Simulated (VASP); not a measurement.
# MgAl15 (Im-3m) in VASP: single point with PBEsol

Aim: the single point of MgAl15 with PBEsol.

All numbers are computed with VASP 6.6.1; they aren't measurements. Logs are shortened: lines on timing, memory, paths and dates and some standing lists are left out, and cuts for length are marked.

**1. Starting point**

The structure is cubic, space group Im-3m (No. 229). The conventional cell has a = 8.142 Å, b = 8.142 Å, c = 8.142 Å, α = 90.00°, β = 90.00°, γ = 90.00°. Al (site symmetry 4/mmm) is surrounded by 12 Al at 2.84 to 2.88 Å. Around Al (site symmetry mm2) lie 11 Al at 2.84 to 2.91 Å and 1 Mg at 2.91 Å. Around Mg (site symmetry m-3m) lie 12 Al at 2.91 Å.

The cell comes from a database or a generator and needn't be the stable form of this composition.

**2. Single point, PBEsol**

INCAR

```
PREC = Accurate
ENCUT = 520
EDIFF = 1E-6
ISMEAR = -1
SIGMA = 0.08
LREAL = Auto
LASPH = True
NELM = 60
ALGO = Normal
ISIF = 2
LWAVE = False
LCHARG = True
GGA = PS
LELF = True
LVHAR = True
NBANDS = 38
```

KPOINTS

```
regular mesh
0
Gamma
  6 6 6
```

POSCAR

```
MgAl15
1.0
   -4.0710532156      4.0710532156      4.0710532156
    4.0710532156     -4.0710532156      4.0710532156
    4.0710532156      4.0710532156     -4.0710532156
Al Mg
15 1
Direct
    0.0000000000      0.2500000000      0.7500000000
   -0.0059179609      0.4970410195      0.4970410195
    0.0000000000      0.7500000000      0.2500000000
    0.2470410195      0.0029589805      0.7500000000
    0.0059179609      0.0029589805      0.0029589805
    0.2470410195      0.2440820391      0.4970410195
    0.2470410195      0.4970410195      0.2440820391
    0.2470410195      0.7500000000      0.0029589805
    0.5000000000      0.0029589805      0.4970410195
    0.5000000000      0.2500000000      0.2500000000
    0.7529589805      0.4970410195      0.7500000000
    0.5000000000      0.4970410195      0.0029589805
    0.7529589805      0.7500000000      0.4970410195
    0.7529589805      0.0029589805      0.2559179609
    0.7529589805      0.2559179609      0.0029589805
    0.5000000000      0.7500000000      0.7500000000
```

Potentials or basis: VASP PAW PBE potentials, release 64 (Al, Mg).

Run with:

```bash
$ cat potpaw_PBE.64/Al/POTCAR potpaw_PBE.64/Mg/POTCAR > POTCAR
$ mpirun -np 1 vasp_std > vasp.out
```

OUTCAR:

```text
PREC = Accurate
   ENCUT = 520
   EDIFF = 1E-6
   ISMEAR = -1
   LREAL = Auto
   LASPH = True
   NELM = 60
   ISIF = 2
   GGA = PS

 ion  position               nearest neighbor table
   1  0.000  0.250  0.750-   4 2.84  11 2.84   7 2.84  14 2.84   2 2.88   5 2.88   6 2.88  15 2.88
                             8 2.88  12 2.88  13 2.88   9 2.88
   2  0.994  0.497  0.497-  10 2.84  14 2.85  15 2.85  11 2.85  13 2.85   3 2.88   1 2.88   7 2.91
                             6 2.91  16 2.91   8 2.91   4 2.91
   3  0.000  0.750  0.250-   8 2.84  13 2.84   6 2.84  15 2.84   5 2.88   2 2.88  14 2.88   7 2.88
                             4 2.88  11 2.88   9 2.88  12 2.88
   4  0.247  0.003  0.750-   1 2.84  12 2.85  13 2.85   5 2.85   6 2.85  10 2.88   3 2.88   8 2.91
                             9 2.91  16 2.91  15 2.91   2 2.91
   5  0.006  0.003  0.003-  10 2.84   7 2.85   6 2.85   8 2.85   4 2.85   3 2.88   1 2.88  14 2.91
                            15 2.91  16 2.91  11 2.91  13 2.91
   6  0.247  0.244  0.497-   3 2.84   5 2.85  14 2.85   9 2.85   4 2.85  10 2.88   1 2.88   7 2.91
                             2 2.91  16 2.91  12 2.91  11 2.91
   7  0.247  0.497  0.244-   1 2.84   5 2.85  15 2.85  12 2.85   8 2.85   3 2.88  10 2.88   2 2.91
                             6 2.91  16 2.91  13 2.91   9 2.91
   8  0.247  0.750  0.003-   3 2.84   9 2.85  11 2.85   5 2.85   7 2.85  10 2.88   1 2.88  14 2.91
                            12 2.91  16 2.91   2 2.91   4 2.91
   9  0.500  0.003  0.497-  10 2.84   8 2.85  11 2.85   6 2.85  14 2.85   1 2.88   3 2.88  13 2.91
                            15 2.91  16 2.91   7 2.91   4 2.91
  10  0.500  0.250  0.250-   9 2.84  12 2.84   2 2.84   5 2.84   6 2.88   7 2.88  14 2.88  15 2.88
                            11 2.88   4 2.88  13 2.88   8 2.88
  11  0.753  0.497  0.750-   1 2.84   8 2.85   9 2.85   2 2.85  15 2.85   3 2.88  10 2.88  13 2.91
                             5 2.91  16 2.91  12 2.91   6 2.91
  12  0.500  0.497  0.003-  10 2.84   4 2.85  13 2.85   7 2.85  15 2.85   3 2.88   1 2.88   8 2.91
                            14 2.91  16 2.91   6 2.91  11 2.91
  13  0.753  0.750  0.497-   3 2.84   4 2.85  12 2.85   2 2.85  14 2.85   1 2.88  10 2.88   5 2.91
                             9 2.91  16 2.91  11 2.91   7 2.91
  14  0.753  0.003  0.256-   1 2.84   2 2.85   6 2.85   9 2.85  13 2.85  10 2.88   3 2.88   5 2.91
                            15 2.91  16 2.91  12 2.91   8 2.91
  15  0.753  0.256  0.003-   3 2.84   2 2.85   7 2.85  11 2.85  12 2.85   1 2.88  10 2.88   5 2.91
                            14 2.91  16 2.91   9 2.91   4 2.91
  16  0.500  0.750  0.750-   5 2.91  15 2.91  14 2.91   7 2.91   6 2.91   2 2.91  11 2.91  12 2.91
                            13 2.91   4 2.91   8 2.91   9 2.91

  LATTYP: Found a body centered cubic cell.
 ALAT       =     8.1421064312

  Lattice vectors:

 A1 = (  -4.0710532156,   4.0710532156,   4.0710532156)
 A2 = (   4.0710532156,  -4.0710532156,   4.0710532156)
 A3 = (   4.0710532156,   4.0710532156,  -4.0710532156)

Analysis of symmetry for initial positions (statically):
=====================================================================
 Subroutine PRICEL returns:
 Original cell was already a primitive cell.

 Routine SETGRP: Setting up the symmetry group for a
 body centered cubic supercell.

 Subroutine GETGRP returns: Found 48 space group operations
 (whereof  4 operations were pure point group operations)
 out of a pool of 48 trial point group operations.

The static configuration has the point symmetry C_2v.
 The point group associated with its full space group is O_h .

Analysis of symmetry for dynamics (positions and initial velocities):
=====================================================================
 Subroutine PRICEL returns:
 Original cell was already a primitive cell.

 Routine SETGRP: Setting up the symmetry group for a
 body centered cubic supercell.

 Subroutine GETGRP returns: Found 48 space group operations
 (whereof  4 operations were pure point group operations)
 out of a pool of 48 trial point group operations.

The dynamic configuration has the point symmetry C_2v.
 The point group associated with its full space group is O_h .

 Subroutine INISYM returns: Found 48 space group operations
 (whereof  4 operations are pure point group operations),
 and found     1 'primitive' translations

----------------------------------------------------------------------------------------

                                     Primitive cell

  volume of cell :     269.8860

  direct lattice vectors                    reciprocal lattice vectors
    -4.071053216  4.071053216  4.071053216     0.000000000  0.122818340  0.122818340
     4.071053216 -4.071053216  4.071053216     0.122818340  0.000000000  0.122818340
     4.071053216  4.071053216 -4.071053216     0.122818340  0.122818340  0.000000000

  length of vectors
     7.051271010  7.051271010  7.051271010     0.173691363  0.173691363  0.173691363

  position of ions in fractional coordinates (direct lattice)
     0.000000000  0.250000000  0.750000000
     0.994082039  0.497041020  0.497041020
     0.000000000  0.750000000  0.250000000
     0.247041020  0.002958980  0.750000000
     0.005917961  0.002958980  0.002958980
     0.247041020  0.244082039  0.497041020
[... 8 lines left out ...]
     0.752958980  0.255917961  0.002958980
     0.500000000  0.750000000  0.750000000

  ion indices of the primitive-cell ions
   primitive index   ion index
                 1           1
                 2           2
                 3           3
                 4           4
                 5           5
                 6           6
[... 8 lines left out ...]
                15          15
                16          16

----------------------------------------------------------------------------------------

 KPOINTS: regular mesh

Automatic generation of k-mesh.
 Grid dimensions read from file:
 generate k-points for:    6    6    6

 Generating k-lattice:

  Cartesian coordinates                     Fractional coordinates (reciprocal lattice)
     0.000000000  0.020469723  0.020469723     0.166666667  0.000000000  0.000000000
     0.020469723  0.000000000  0.020469723     0.000000000  0.166666667  0.000000000
     0.020469723  0.020469723  0.000000000     0.000000000  0.000000000  0.166666667

  Length of vectors
     0.028948560  0.028948560  0.028948560

  Shift w.r.t. Gamma in fractional coordinates (k-lattice)
     0.000000000  0.000000000  0.000000000

 Subroutine IBZKPT returns following result:
 ===========================================

 Found     16 irreducible k-points:

 Following reciprocal coordinates:
            Coordinates               Weight
  0.000000  0.000000  0.000000      1.000000
  0.166667  0.000000  0.000000     12.000000
  0.333333  0.000000  0.000000     12.000000
  0.500000  0.000000  0.000000      6.000000
  0.166667  0.166667  0.000000     24.000000
  0.333333  0.166667  0.000000     48.000000
[... 8 lines left out ...]
  0.500000  0.500000  0.333333     12.000000
  0.500000  0.500000  0.500000      1.000000
   k-points           NKPTS =     16   k-points in BZ     NKDIM =     16   number of bands    NBANDS=     38
   number of dos      NEDOS =    301   number of ions     NIONS =     16
   total plane-waves  NPLWV = 157464
   dimension x,y,z NGX =    54 NGY =   54 NGZ =   54
   dimension x,y,z NGXF=   108 NGYF=  108 NGZF=  108
   ions per type =              15   1
   NGX,Y,Z   is equivalent  to a cutoff of  12.73, 12.73, 12.73 a.u.
   NGXF,Y,Z  is equivalent  to a cutoff of  25.46, 25.46, 25.46 a.u.
 SYSTEM =  unknown system
   PREC   = accura    normal or accurate (medium, high low for compatibility)
   ISTART =      0    job   : 0-new  1-cont  2-samecut
   ICHARG =      2    charge: 1-file 2-atom 10-const
   ISPIN  =      1    spin polarized calculation?
   LNONCOLLINEAR =      F non collinear calculations
   LSORBIT =      F    spin-orbit coupling
   LASPH  =      T    aspherical Exc in radial PAW
   ENCUT  =  520.0 eV  38.22 Ry    6.18 a.u.  13.11 13.11 13.11*2*pi/ulx,y,z
   NELM   =     60;   NELMIN=  2; NELMDL= -5     # of ELM steps
   EDIFF  = 0.1E-05   stopping-criterion for ELM
   LREAL  =      T    real-space projection
   EDIFFG = 0.1E-04   stopping-criterion for IOM
   NSW    =      0    number of steps for IOM
   IBRION =     -1    ionic relax: 0-MD 1-quasi-New 2-CG
   NFREE  =      0    steps in history (QN), initial steepest desc. (CG)
   ISIF   =      2    stress and relaxation
   ISYM   =      2    0-nonsym 1-usesym 2-fastsym
   POTIM  = 0.5000    time-step for ionic-motion
   TEBEG  =    0.0;   TEEND  =   0.0 temperature during run
   PSTRESS=    0.0 pullay stress
   NELECT =      47.0000    total number of electrons
   NUPDOWN=      -1.0000    fix difference up-down
   EMIN   =  10.00;   EMAX   =-10.00  energy-range for DOS
   EFERMI =   0.00;   METHOD = LEGACY
   ISMEAR =    -1;   SIGMA  =   0.08  broadening in eV -4-tet -1-fermi 0-gaus
   EFERMI_NEDOS =   21; number of points for ismear=-14 and -15
   IALGO  =     38    algorithm
   IMIX   =      4    mixing-type and parameters
     AMIX     =   0.40;   BMIX     =  1.00
     AMIX_MAG =   1.60;   BMIX_MAG =  1.00
  volume/ion in A,a.u.               =      16.87       113.83
  Fermi-wavevector in a.u.,A,eV,Ry     =   0.914213  1.727612 11.371548  0.835785
  Thomas-Fermi vector in A             =   2.038814
   LORBIT       =      0    0 simple, 1 ext, 2 COOP (PROOUT), +10 PAW based schemes
   GGA     = PS    functional components
   LHFCALC =     F    Hartree Fock is set to
   AEXX    =    0.0000 exact exchange contribution
   IVDW    =     0    specifies the selected vdW correction
   LEPSILON=     F    determine dielectric tensor
   LRPA    =     F    only Hartree local field effects (RPA)
 non-spin polarized calculation
  energy-cutoff  :      520.00
  volume of cell :      269.89
 maximum number of plane-waves:      7376
 NGX is ok and might be reduce to    54
   NGX = 27   NGY = 27   NGZ = 27

 number of electron      47.0000000 magnetization

 Free energy of the ion-electron system (eV)
  ---------------------------------------------------
  ext. energy  EPLUGINS =         0.00000000
  ---------------------------------------------------
  free energy    TOTEN  =       -63.06350100 eV

  energy without entropy =      -62.92875880  energy(sigma->0) =      -62.99612990

 E-fermi :   7.4869     XC(G=0): -10.1363

 val. band max:        7.4850595756   @ k =   0.5000   0.5000   0.5000
 cond. band min:       7.4929669779   @ k =   0.1667   0.1667   0.1667
 fundamental gap:      0.0079074023
 Fermi energy:         7.4869049516

 k-point     1 :       0.0000    0.0000    0.0000
  band No.  band energies     occupation
      1      -3.3724      2.00000
      2       0.8074      2.00000
      3       0.8075      2.00000
      4       0.8075      2.00000
      5       0.8735      2.00000
      6       0.8735      2.00000
[... 27 lines left out ...]
     34      10.0812      0.00000
     35      10.2193      0.00000

 k-point     2 :       0.1667    0.0000    0.0000
  band No.  band energies     occupation
      1      -3.2501      2.00000
      2      -0.3519      2.00000
      3       0.2689      2.00000
      4       0.3137      2.00000
      5       0.4678      2.00000
      6       0.6443      2.00000
[... 27 lines left out ...]
     34      10.3618      0.00000
     35      10.4470      0.00000
[... 492 lines left out ...]
     34       9.2231      0.00000
     35       9.3956      0.00000

 k-point    16 :       0.5000    0.5000    0.5000
  band No.  band energies     occupation
      1      -1.3405      2.00000
      2      -1.3405      2.00000
      3      -1.2073      2.00000
      4      -1.2073      2.00000
      5      -1.2073      2.00000
      6      -0.5045      2.00000
[... 27 lines left out ...]
     34       8.4818      0.00001
     35       8.5080      0.00001
 [bands above 35 left out]

------------------------ aborting loop because EDIFF is reached ----------------------------------------

  FORCE on cell =-STRESS in cart. coord.  units (eV):
  Direction    XX          YY          ZZ          XY          YZ          ZX
  --------------------------------------------------------------------------------------
  -------------------------------------------------------------------------------------
  Total       -2.6272072     -2.6272072     -2.6272072      0.0000000      0.0000000      0.0000000
  in kB      -15.5964080    -15.5964080    -15.5964080      0.0000000      0.0000000      0.0000000
  external PRESSURE =     -15.5964080 kB  Pullay stress =       0.0000000 kB

 VOLUME and BASIS-vectors are now :
 -----------------------------------------------------------------------------
  energy-cutoff  :      520.00
  volume of cell :      269.89
      direct lattice vectors                 reciprocal lattice vectors
    -4.071053216  4.071053216  4.071053216     0.000000000  0.122818340  0.122818340
     4.071053216 -4.071053216  4.071053216     0.122818340  0.000000000  0.122818340
     4.071053216  4.071053216 -4.071053216     0.122818340  0.122818340  0.000000000

 POSITION                                       TOTAL-FORCE (eV/Angst)
 -----------------------------------------------------------------------------------
      4.07105      2.03553     -2.03553        -0.000000     -0.000000      0.000000
     -0.00000      4.04696      4.04696         0.000000      0.026796      0.026796
      4.07105     -2.03553      2.03553        -0.000000     -0.000000     -0.000000
      2.05962      4.04696     -2.03553        -0.026796      0.026796     -0.000000
      0.00000      0.02409      0.02409        -0.000000     -0.026796     -0.026796
      2.01143      2.03553     -0.02409         0.026796      0.000000      0.026796
[... 8 lines left out ...]
     -2.01143      2.03553      4.09515        -0.026796     -0.000000     -0.026796
      4.07105      2.03553      2.03553        -0.000000     -0.000000     -0.000000
 -----------------------------------------------------------------------------------
    total drift:                               -0.000000     -0.000000     -0.000000

  FREE ENERGIE OF THE ION-ELECTRON SYSTEM (eV)
  ---------------------------------------------------
  free  energy   TOTEN  =       -63.0635010007 eV

  energy  without entropy=      -62.9287588033  energy(sigma->0) =      -62.99612990
```

Wall time 2.7 min (1 thread of Intel Xeon Platinum 8488C (Sapphire Rapids), shared host); peak memory 0.41 GiB.

What came out:

```yaml
Free_energy: -63.0635 eV
Pressure: -1.6 GPa
Largest_force: 0.038 eV/Å
Band_gap_on_the_k_mesh: none (metal or under the smearing width)
```

Forces in eV/Å, atoms in the order of the input:
```
Al   0.000  0.000  0.000
Al   0.000  0.027  0.027
Al   0.000  0.000  0.000
Al  -0.027  0.027  0.000
Al   0.000 -0.027 -0.027
Al   0.027  0.000  0.027
Al   0.027  0.027  0.000
Al  -0.027  0.000  0.027
Al   0.000  0.027 -0.027
Al   0.000  0.000  0.000
Al   0.027 -0.027  0.000
Al   0.000 -0.027  0.027
Al   0.027  0.000 -0.027
Al  -0.027 -0.027  0.000
Al  -0.027  0.000 -0.027
Mg   0.000  0.000  0.000
```

Caveat: the PAW data sets were made with another functional, which shifts forces and pressure a little.
